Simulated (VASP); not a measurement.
# MnSe2 (Fm-3m) in VASP: a series of runs

The runs below take MnSe2 through single point, with PBEsol+U.

Program: VASP 6.6.1. These are calculated values, not measurements. Logs are shortened: lines on timing, memory, paths and dates and some standing lists are left out, and cuts for length are marked.

## (1) The cell of the first run

The structure is cubic, space group Fm-3m (No. 225). Conventional cell: a = 6.016 Å, b = 6.016 Å, c = 6.016 Å, α = 90.00°, β = 90.00°, γ = 90.00°. Mn (site symmetry m-3m) has 8 Se at 2.60 Å within 3.4 Å. Se (site symmetry -43m) has 4 Mn at 2.60 Å and 6 Se at 3.01 Å within 3.4 Å.

## (2) Single point, PBEsol+U, collinear spin, ferromagnetic start

File INCAR:

```
PREC = Accurate
ENCUT = 500
EDIFF = 1E-6
ISMEAR = 0
SIGMA = 0.05
LREAL = False
LASPH = True
NELM = 200
ALGO = Normal
ISIF = 2
LWAVE = False
LCHARG = False
ISPIN = 2
MAGMOM = 3 0 0
LORBIT = 11
LMAXMIX = 4
LDAU = True
LDAUTYPE = 1
LDAUL = 2 -1
LDAUU = 5 0
LDAUJ = 0.7 0
LDAUPRINT = 1
GGA = PS
NBANDS = 24
GGA_COMPAT = False
```

File KPOINTS:

```
regular mesh
0
Gamma
  6 6 6
```

File POSCAR:

```
MnSe2
1.0
    0.0000000000      3.0079352200      3.0079352200
    3.0079352200      0.0000000000      3.0079352200
    3.0079352200      3.0079352200      0.0000000000
Mn Se
1 2
Direct
    0.0000000000      0.0000000000      0.0000000000
    0.2500000000      0.2500000000      0.2500000000
    0.7500000000      0.7500000000      0.7500000000
```

Potentials or basis: VASP PAW PBE potentials, release 64 (Mn_pv, Se).

Started as:

```
$ cat potpaw_PBE.64/Mn_pv/POTCAR potpaw_PBE.64/Se/POTCAR > POTCAR
$ mpirun -np 1 vasp_std > vasp.out
```

OUTCAR:

```text
PREC = Accurate
   ENCUT = 500
   EDIFF = 1E-6
   ISMEAR = 0
   LREAL = False
   LASPH = True
   NELM = 200
   ISIF = 2
   ISPIN = 2
   LORBIT = 11
   GGA = PS

 ion  position               nearest neighbor table
   1  0.000  0.000  0.000-   3 2.60   3 2.60   3 2.60   2 2.60   3 2.60   2 2.60   2 2.60   2 2.60

   2  0.250  0.250  0.250-   1 2.60   1 2.60   1 2.60   1 2.60
   3  0.750  0.750  0.750-   1 2.60   1 2.60   1 2.60   1 2.60

  LATTYP: Found a face centered cubic cell.
 ALAT       =     6.0158704400

  Lattice vectors:

 A1 = (   0.0000000000,   3.0079352200,   3.0079352200)
 A2 = (   3.0079352200,   0.0000000000,   3.0079352200)
 A3 = (   3.0079352200,   3.0079352200,   0.0000000000)

Analysis of symmetry for initial positions (statically):
=====================================================================
 Subroutine PRICEL returns:
 Original cell was already a primitive cell.

 Routine SETGRP: Setting up the symmetry group for a
 face centered cubic supercell.

 Subroutine GETGRP returns: Found 48 space group operations
 (whereof 48 operations were pure point group operations)
 out of a pool of 48 trial point group operations.

The static configuration has the point symmetry O_h .

Analysis of symmetry for dynamics (positions and initial velocities):
=====================================================================
 Subroutine PRICEL returns:
 Original cell was already a primitive cell.

 Routine SETGRP: Setting up the symmetry group for a
 face centered cubic supercell.

 Subroutine GETGRP returns: Found 48 space group operations
 (whereof 48 operations were pure point group operations)
 out of a pool of 48 trial point group operations.

The dynamic configuration has the point symmetry O_h .

Analysis of structural, dynamic, and magnetic symmetry:
=====================================================================
 Subroutine PRICEL returns:
 Original cell was already a primitive cell.

 Routine SETGRP: Setting up the symmetry group for a
 face centered cubic supercell.

 Subroutine GETGRP returns: Found 48 space group operations
 (whereof 48 operations were pure point group operations)
 out of a pool of 48 trial point group operations.

The overall configuration has the point symmetry O_h .

 Subroutine INISYM returns: Found 48 space group operations
 (whereof 48 operations are pure point group operations),
 and found     1 'primitive' translations

----------------------------------------------------------------------------------------

                                     Primitive cell

  volume of cell :      54.4296

  direct lattice vectors                    reciprocal lattice vectors
     0.000000000  3.007935220  3.007935220    -0.166226984  0.166226984  0.166226984
     3.007935220  0.000000000  3.007935220     0.166226984 -0.166226984  0.166226984
     3.007935220  3.007935220  0.000000000     0.166226984  0.166226984 -0.166226984

  length of vectors
     4.253862783  4.253862783  4.253862783     0.287913582  0.287913582  0.287913582

  position of ions in fractional coordinates (direct lattice)
     0.000000000  0.000000000  0.000000000
     0.250000000  0.250000000  0.250000000
     0.750000000  0.750000000  0.750000000

  ion indices of the primitive-cell ions
   primitive index   ion index
                 1           1
                 2           2
                 3           3

----------------------------------------------------------------------------------------

 KPOINTS: regular mesh

Automatic generation of k-mesh.
[... 69 lines left out ...]
   NUPDOWN=      -1.0000    fix difference up-down
   EMIN   =  10.00;   EMAX   =-10.00  energy-range for DOS
   EFERMI =   0.00;   METHOD = LEGACY
   ISMEAR =     0;   SIGMA  =   0.05  broadening in eV -4-tet -1-fermi 0-gaus
   EFERMI_NEDOS =   21; number of points for ismear=-14 and -15
   IALGO  =     38    algorithm
   IMIX   =      4    mixing-type and parameters
     AMIX     =   0.40;   BMIX     =  1.00
     AMIX_MAG =   1.60;   BMIX_MAG =  1.00
  volume/ion in A,a.u.               =      18.14       122.44
  Fermi-wavevector in a.u.,A,eV,Ry     =   1.263115  2.386942 21.707557  1.595460
  Thomas-Fermi vector in A             =   2.396489
   LORBIT       =     11    0 simple, 1 ext, 2 COOP (PROOUT), +10 PAW based schemes
 LDA+U is selected, type is set to LDAUTYPE =  1
   angular momentum for each species LDAUL =     2   -1
   U (eV)           for each species LDAUU =   5.0  0.0
   J (eV)           for each species LDAUJ =   0.7  0.0
   GGA     = PS    functional components
   LHFCALC =     F    Hartree Fock is set to
   AEXX    =    0.0000 exact exchange contribution
   IVDW    =     0    specifies the selected vdW correction
   LEPSILON=     F    determine dielectric tensor
   LRPA    =     F    only Hartree local field effects (RPA)
 spin polarized calculation
 Gauss-broadening in eV      SIGMA  =   0.05
  energy-cutoff  :      500.00
  volume of cell :       54.43
 maximum number of plane-waves:      1411
   NGX = 15   NGY = 15   NGZ = 15

atom =   1  type =  1  l = 2

 onsite density matrix

spin component  1

  0.9066 -0.0000 -0.0000 -0.0000 -0.0000
 -0.0000  0.9066 -0.0000 -0.0000 -0.0000
 -0.0000 -0.0000  0.9189 -0.0000  0.0000
 -0.0000 -0.0000 -0.0000  0.9066  0.0000
 -0.0000 -0.0000  0.0000  0.0000  0.9189

spin component  2

  0.1467 -0.0000  0.0000  0.0000 -0.0000
 -0.0000  0.1467 -0.0000  0.0000  0.0000
  0.0000 -0.0000  0.0187 -0.0000 -0.0000
  0.0000  0.0000 -0.0000  0.1467  0.0000
 -0.0000  0.0000 -0.0000  0.0000  0.0187

 occupancies and eigenvectors

  o =  0.0187  v =  0.0000  0.0000  0.0000  0.0000  0.0000 -0.0000 -0.0000  0.6440  0.0000  0.7651      0.0000  0.0000  0.0000  0.0000  0.0000  0.0000  0.0000  0.0000  0.0000  0.0000
  o =  0.0187  v =  0.0000  0.0000  0.0000  0.0000  0.0000 -0.0000  0.0000  0.7651  0.0000 -0.6440      0.0000  0.0000  0.0000  0.0000  0.0000  0.0000  0.0000  0.0000  0.0000  0.0000
  o =  0.1467  v =  0.0000  0.0000  0.0000  0.0000  0.0000  0.0000  0.0266  0.0000 -0.9996 -0.0000      0.0000  0.0000  0.0000  0.0000  0.0000  0.0000  0.0000  0.0000  0.0000  0.0000
  o =  0.1467  v =  0.0000  0.0000  0.0000  0.0000  0.0000  1.0000 -0.0000  0.0000  0.0000 -0.0000      0.0000  0.0000  0.0000  0.0000  0.0000  0.0000  0.0000  0.0000  0.0000  0.0000
  o =  0.1467  v =  0.0000  0.0000  0.0000  0.0000  0.0000 -0.0000 -0.9996  0.0000 -0.0266 -0.0000      0.0000  0.0000  0.0000  0.0000  0.0000  0.0000  0.0000  0.0000  0.0000  0.0000
  o =  0.9066  v =  0.0000 -0.9963 -0.0000 -0.0854 -0.0000  0.0000  0.0000  0.0000  0.0000  0.0000      0.0000  0.0000  0.0000  0.0000  0.0000  0.0000  0.0000  0.0000  0.0000  0.0000
  o =  0.9066  v =  1.0000  0.0000  0.0000  0.0000  0.0000  0.0000  0.0000  0.0000  0.0000  0.0000      0.0000  0.0000  0.0000  0.0000  0.0000  0.0000  0.0000  0.0000  0.0000  0.0000
  o =  0.9066  v =  0.0000 -0.0854 -0.0000  0.9963  0.0000  0.0000  0.0000  0.0000  0.0000  0.0000      0.0000  0.0000  0.0000  0.0000  0.0000  0.0000  0.0000  0.0000  0.0000  0.0000
  o =  0.9189  v =  0.0000 -0.0000  0.9978  0.0000 -0.0666  0.0000  0.0000  0.0000  0.0000  0.0000      0.0000  0.0000  0.0000  0.0000  0.0000  0.0000  0.0000  0.0000  0.0000  0.0000
  o =  0.9189  v =  0.0000  0.0000 -0.0666  0.0000 -0.9978  0.0000  0.0000  0.0000  0.0000  0.0000      0.0000  0.0000  0.0000  0.0000  0.0000  0.0000  0.0000  0.0000  0.0000  0.0000

 number of electron      24.9999991 magnetization       3.6943901

 Free energy of the ion-electron system (eV)
  ---------------------------------------------------
  ext. energy  EPLUGINS =         0.00000000
  ---------------------------------------------------
  free energy    TOTEN  =       -15.35538651 eV

  energy without entropy =      -15.35404755  energy(sigma->0) =      -15.35471703

 E-fermi :   6.5947     XC(G=0): -10.9411

 val. band max:        6.5057779161   @ k =   0.5000   0.1667   0.0000
 cond. band min:       6.6179591973   @ k =   0.3333   0.1667   0.0000
 fundamental gap:      0.1121812813
 Fermi energy:         6.5947076748

 spin component 1

 k-point     1 :       0.0000    0.0000    0.0000
  band No.  band energies     occupation
      1     -43.7225      1.00000
      2     -43.7225      1.00000
      3     -43.7225      1.00000
      4      -9.2866      1.00000
      5      -4.2826      1.00000
      6       0.0821      1.00000
[... 421 lines left out ...]
     23      18.1952      0.00000
     24      19.1335      0.00000
 Fermi energy:         6.5947076748

 spin component 2

 k-point     1 :       0.0000    0.0000    0.0000
  band No.  band energies     occupation
      1     -39.3726      1.00000
      2     -39.3726      1.00000
      3     -39.3726      1.00000
      4      -9.4276      1.00000
      5      -4.5959      1.00000
      6       1.6987      1.00000
[... 421 lines left out ...]
     23      18.9920      0.00000
     24      19.6895      0.00000

------------------------ aborting loop because EDIFF is reached ----------------------------------------

  FORCE on cell =-STRESS in cart. coord.  units (eV):
  Direction    XX          YY          ZZ          XY          YZ          ZX
  --------------------------------------------------------------------------------------
  -------------------------------------------------------------------------------------
  Total        5.1386385      5.1386385      5.1386385     -0.0000000     -0.0000000      0.0000000
  in kB      151.2596922    151.2596922    151.2596922     -0.0000000     -0.0000000      0.0000000
  external PRESSURE =     151.2596922 kB  Pullay stress =       0.0000000 kB

 VOLUME and BASIS-vectors are now :
 -----------------------------------------------------------------------------
  energy-cutoff  :      500.00
  volume of cell :       54.43
      direct lattice vectors                 reciprocal lattice vectors
     0.000000000  3.007935220  3.007935220    -0.166226984  0.166226984  0.166226984
     3.007935220  0.000000000  3.007935220     0.166226984 -0.166226984  0.166226984
     3.007935220  3.007935220  0.000000000     0.166226984  0.166226984 -0.166226984

 POSITION                                       TOTAL-FORCE (eV/Angst)
 -----------------------------------------------------------------------------------
      0.00000      0.00000      0.00000         0.000000      0.000000      0.000000
      1.50397      1.50397      1.50397         0.000000     -0.000000      0.000000
      4.51190      4.51190      4.51190        -0.000000      0.000000     -0.000000
 -----------------------------------------------------------------------------------
    total drift:                                0.000000     -0.000000      0.000000

  FREE ENERGIE OF THE ION-ELECTRON SYSTEM (eV)
  ---------------------------------------------------
  free  energy   TOTEN  =       -15.3553865147 eV

  energy  without entropy=      -15.3540475490  energy(sigma->0) =      -15.35471703

 total charge

# of ion       s       p       d       tot
------------------------------------------
    1        0.259   6.254   5.012  11.525
    2        1.512   2.285   0.055   3.852
    3        1.512   2.285   0.055   3.852
--------------------------------------------------
tot          3.282  10.825   5.122  19.229

 magnetization (x)

# of ion       s       p       d       tot
------------------------------------------
    1        0.033   0.035   4.072   4.139
    2        0.007  -0.254   0.005  -0.243
    3        0.007  -0.254   0.005  -0.243
--------------------------------------------------
tot          0.046  -0.474   4.082   3.653
```

Wall time 57 s (1 thread of Intel Xeon 8481C, shared host); peak memory 0.21 GiB.

Results:

```
Free energy                                           : -15.3554 eV
Pressure                                              : 15.1 GPa
Net moment                                            : 3.69 μB per cell
Site moments                                          : Mn +4.14; Se -0.24 μB
Valence electrons inside the program's atomic spheres : Mn 11.53; Se 3.85
```

Eigenvalues of the final occupation matrices:
| site | spin | trace | eigenvalues |
| --- | --- | --- | --- |
| site 1 d | 1 | 4.56 | 0.91 0.91 0.91 0.92 0.92 |
| site 1 d | 2 | 0.48 | 0.02 0.02 0.15 0.15 0.15 |

Caveat: the cell stands under pressure; the PAW data sets were made with another functional, which shifts forces and pressure a little; a cell with one magnetic atom can't hold antiferromagnetic order, which such compounds often take. The state reached can hang on the start; a lower one may exist.

## (3) Single point, PBEsol+U, collinear spin

File INCAR:

```
  PREC = Accurate
  ENCUT = 500
  EDIFF = 1E-6
  ISMEAR = 0
  SIGMA = 0.05
  LREAL = False
  LASPH = True
  NELM = 200
  ALGO = Normal
  ISIF = 2
  LWAVE = False
  LCHARG = False
  ISPIN = 2
  MAGMOM = 4.04 -0.24 -0.24
  LORBIT = 11
  LMAXMIX = 4
  LDAU = True
  LDAUTYPE = 1
  LDAUL = 2 -1
  LDAUU = 5 0
  LDAUJ = 0.7 0
  LDAUPRINT = 1
  GGA = PS
  NBANDS = 24
  GGA_COMPAT = False
```

KPOINTS is that of step 2.

POSCAR is that of step 2.

Potentials or basis: VASP PAW PBE potentials, release 64 (Mn_pv, Se).

Started as:

```
$ cat potpaw_PBE.64/Mn_pv/POTCAR potpaw_PBE.64/Se/POTCAR > POTCAR
$ mpirun -np 1 vasp_std > vasp.out
```

Run time: 31 s. Hardware: 1 thread of Intel Xeon 8481C, shared host; peak memory 0.21 GiB.

The run converged. Its results:

* Free energy: -15.3554 eV
* Pressure: 15.1 GPa
* Net moment: 3.69 μB per cell
* Site moments: Mn +4.14; Se -0.24 μB
* Valence electrons inside the program's atomic spheres: Mn 11.53; Se 3.85

Levels at points of the mesh, in eV from the Fermi level:
Spin up:
| k point | band 12 | band 13 | band 14 | band 15 | band 16 | band 17 |
| --- | --- | --- | --- | --- | --- | --- |
| (0.00, 0.00, 0.00) | -1.19 | -1.19 | -0.28 | -0.28 | -0.28 | 3.35 |
| (0.50, 0.00, 0.00) | -3.28 | -3.02 | -2.88 | -0.81 | -0.81 | 6.71 |
| (0.50, 0.50, 0.00) | -4.53 | -3.73 | 1.69 | 1.94 | 1.94 | 2.16 |
Spin down:
| k point | band 8 | band 9 | band 10 | band 11 | band 12 | band 13 | band 14 | band 15 |
| --- | --- | --- | --- | --- | --- | --- | --- | --- |
| (0.00, 0.00, 0.00) | -4.90 | -0.41 | -0.41 | -0.41 | 1.82 | 1.82 | 3.75 | 3.75 |
| (0.50, 0.00, 0.00) | -3.84 | -3.34 | -3.34 | -3.15 | 2.06 | 2.06 | 2.72 | 4.22 |
| (0.50, 0.50, 0.00) | -5.70 | -0.55 | -0.55 | 0.51 | 1.85 | 2.77 | 2.80 | 3.89 |

Eigenvalues of the final occupation matrices:
```csv
site,spin,trace,eigenvalues
site 1 d,1,4.56,0.91 0.91 0.91 0.92 0.92
site 1 d,2,0.48,0.02 0.02 0.15 0.15 0.15
```

Caveat: the cell stands under pressure; the PAW data sets were made with another functional, which shifts forces and pressure a little; a cell with one magnetic atom can't hold antiferromagnetic order, which such compounds often take.

[end of part 1 of 2]
